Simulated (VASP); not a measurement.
These are PBE GGA, VASP's PBE PAW potentials (set 64) (plane waves; VASP 6.6.1) values and carry that method's errors.

A VASP calculation is set up with these files.

**POSCAR**
```
MnAs
10.9931350
  0.1658432833  -0.2872489498   0.0000000000
  0.1658432833   0.2872489498   0.0000000000
  0.0000000000   0.0000000000   0.5000000168
Mn As
2 2
Direct
  0.0000000000   0.0000000000   0.5000000000
  0.0000000000   0.0000000000   1.0000000000
  0.3333330000   0.6666670000   0.2500000000
  0.6666670000   0.3333330000   0.7500000000
```

**INCAR**
```
# general
SYSTEM  = MnAs
PREC    = Accurate
ENCUT   = 400
LREAL   = .FALSE.
LASPH   = .TRUE.

# electronic loop
EDIFF   = 1E-6
NELM    = 100
ALGO    = Normal
LMAXMIX = 4

# smearing
ISMEAR  = 0
SIGMA   = 0.05

# functional
GGA     = PE

# spin
ISPIN   = 2
MAGMOM  = 2.9 -2.9 2*0.0

# ions
ISIF    = 2

# output
LWAVE   = .FALSE.
LCHARG  = .FALSE.
LORBIT  = 11
```

KPOINTS:
```
K-points
0
gamma
10 10 6
```

POTCAR, in this order: Mn_pv As (PBE.64 set). Program: vasp_std.

Output

File OSZICAR:
```
       N       E                     dE             d eps       ncg     rms          rms(c)
DAV:   1     0.294154326773E+03    0.29415E+03   -0.17984E+04  5672   0.149E+03
DAV:   2    -0.934127331127E+01   -0.30350E+03   -0.29796E+03  4976   0.426E+02
DAV:   3    -0.304174735671E+02   -0.21076E+02   -0.20730E+02  6742   0.111E+02
DAV:   4    -0.309071893269E+02   -0.48972E+00   -0.48504E+00  5396   0.164E+01
DAV:   5    -0.309178107845E+02   -0.10621E-01   -0.10610E-01  5956   0.263E+00    0.181E+01
DAV:   6    -0.324098743916E+02   -0.14921E+01   -0.79455E+01  6442   0.782E+01    0.219E+01
DAV:   7    -0.280526541829E+02    0.43572E+01   -0.34581E+01  6306   0.542E+01    0.476E+00
DAV:   8    -0.281621430569E+02   -0.10949E+00   -0.13104E+00  5654   0.738E+00    0.278E+00
DAV:   9    -0.281575596361E+02    0.45834E-02   -0.21591E-01  6520   0.414E+00    0.118E+00
DAV:  10    -0.281624378015E+02   -0.48782E-02   -0.29886E-02  5934   0.113E+00    0.554E-01
DAV:  11    -0.281631625226E+02   -0.72472E-03   -0.69506E-03  5252   0.693E-01    0.158E-01
DAV:  12    -0.281632904493E+02   -0.12793E-03   -0.85746E-04  6370   0.252E-01    0.540E-02
DAV:  13    -0.281632885271E+02    0.19223E-05   -0.10480E-04  6478   0.594E-02    0.261E-02
DAV:  14    -0.281632941299E+02   -0.56029E-05   -0.29647E-05  5462   0.358E-02    0.791E-03
DAV:  15    -0.281632939695E+02    0.16047E-06   -0.12090E-06  3444   0.931E-03
   1 F= -.28163294E+02 E0= -.28161153E+02  d E =-.428153E-02  mag=    -0.0000
```

File OUTCAR:
```
------------------------ aborting loop because EDIFF is reached ----------------------------------------
  FORCE on cell =-STRESS in cart. coord.  units (eV):
  Direction    XX          YY          ZZ          XY          YZ          ZX
  --------------------------------------------------------------------------------------
  Total       -1.0897463     -1.0897459      0.5196396     -0.0000000      0.0000000     -0.0000000
  in kB      -27.5876643    -27.5876561     13.1550274     -0.0000000      0.0000000     -0.0000000
  external PRESSURE =     -14.0067643 kB  Pullay stress =       0.0000000 kB
  volume of cell :       63.29
      direct lattice vectors                 reciprocal lattice vectors
     1.823137602 -3.157766484  0.000000000     0.274252475 -0.158339764  0.000000000
     1.823137602  3.157766484  0.000000000     0.274252475  0.158339764  0.000000000
     0.000000000  0.000000000  5.496567685     0.000000000  0.000000000  0.181931718
 POSITION                                       TOTAL-FORCE (eV/Angst)
 -----------------------------------------------------------------------------------
      0.00000      0.00000      2.74828         0.000000      0.000000      0.000000
      0.00000      0.00000      0.00000         0.000000      0.000000      0.000000
      1.82314      1.05259      1.37414        -0.000000      0.000000     -0.000000
      1.82314     -1.05259      4.12243         0.000000     -0.000000      0.000000
 -----------------------------------------------------------------------------------
    total drift:                               -0.000000     -0.000000      0.000000
  FREE ENERGIE OF THE ION-ELECTRON SYSTEM (eV)
  ---------------------------------------------------
  free  energy   TOTEN  =       -28.1632939695 eV

  energy  without entropy=      -28.1590124418  energy(sigma->0) =      -28.16115321

 total charge

# of ion       s       p       d       tot
------------------------------------------
    1        0.292   6.269   5.129  11.689
    2        0.292   6.269   5.129  11.689
    3        1.212   1.534   0.066   2.813
    4        1.212   1.534   0.066   2.813
--------------------------------------------------
tot          3.009  15.606  10.390  29.004

 magnetization (x)

# of ion       s       p       d       tot
------------------------------------------
    1        0.034   0.033   2.675   2.741
    2       -0.034  -0.033  -2.675  -2.741
    3        0.000   0.000   0.000   0.000
    4        0.000   0.000   0.000   0.000
--------------------------------------------------
tot          0.000   0.000   0.000   0.000
```
(Selected blocks of OUTCAR.)

OUTCAR:
```
 val. band max:        7.3971460420   @ k =   0.3000   0.2000   0.1667

 cond. band min:       7.4044598980   @ k =   0.3000   0.2000   0.0000


 Fermi energy:         7.4041911914

 spin component 1

 k-point     1 :       0.0000    0.0000    0.0000
  band No.  band energies     occupation
      1     -42.0848      1.00000
      2     -42.0847      1.00000
      3     -41.9956      1.00000
      4     -39.2224      1.00000
      5     -39.1554      1.00000
      6     -39.1554      1.00000
      7      -6.0823      1.00000
      8      -3.2463      1.00000
      9       0.9622      1.00000
     10       3.6233      1.00000
     11       3.6234      1.00000
     12       4.6876      1.00000
     13       5.0190      1.00000
     14       5.0190      1.00000
     15       6.4579      1.00000
     16       6.4579      1.00000
     17       7.9758      0.00000
     18       7.9758      0.00000
     19       8.1472      0.00000
     20       8.1472      0.00000
     21       9.0995      0.00000
     22       9.2657      0.00000

 k-point     2 :       0.1000    0.0000    0.0000
  band No.  band energies     occupation
      1     -42.0856      1.00000
      2     -42.0848      1.00000
      3     -41.9955      1.00000
      4     -39.2221      1.00000
      5     -39.1564      1.00000
      6     -39.1554      1.00000
      7      -5.9541      1.00000
      8      -3.2241      1.00000
      9       1.1139      1.00000
     10       3.5517      1.00000
     11       3.6586      1.00000
     12       4.6240      1.00000
     13       4.9245      1.00000
     14       4.9651      1.00000
     15       6.0910      1.00000
     16       6.4591      1.00000
     17       7.3358      0.97340
     18       7.6434      0.00000
     19       8.1563      0.00000
     20       8.4129      0.00000
     21       9.1137      0.00000
     22       9.5246      0.00000

 k-point     3 :       0.2000    0.0000    0.0000
...
```

The compound is MnAs in the NiAs type structure. It was relaxed first, which changed the volume by -7 %. This run then sets the moments of the two Mn layers antiparallel, whereas real MnAs is a ferromagnet at low temperature. The cell is held fixed and isn't at equilibrium for this order, as the remaining stress shows. The state is a metal: the printed band edges are only the mesh levels next to the Fermi energy, not a gap.
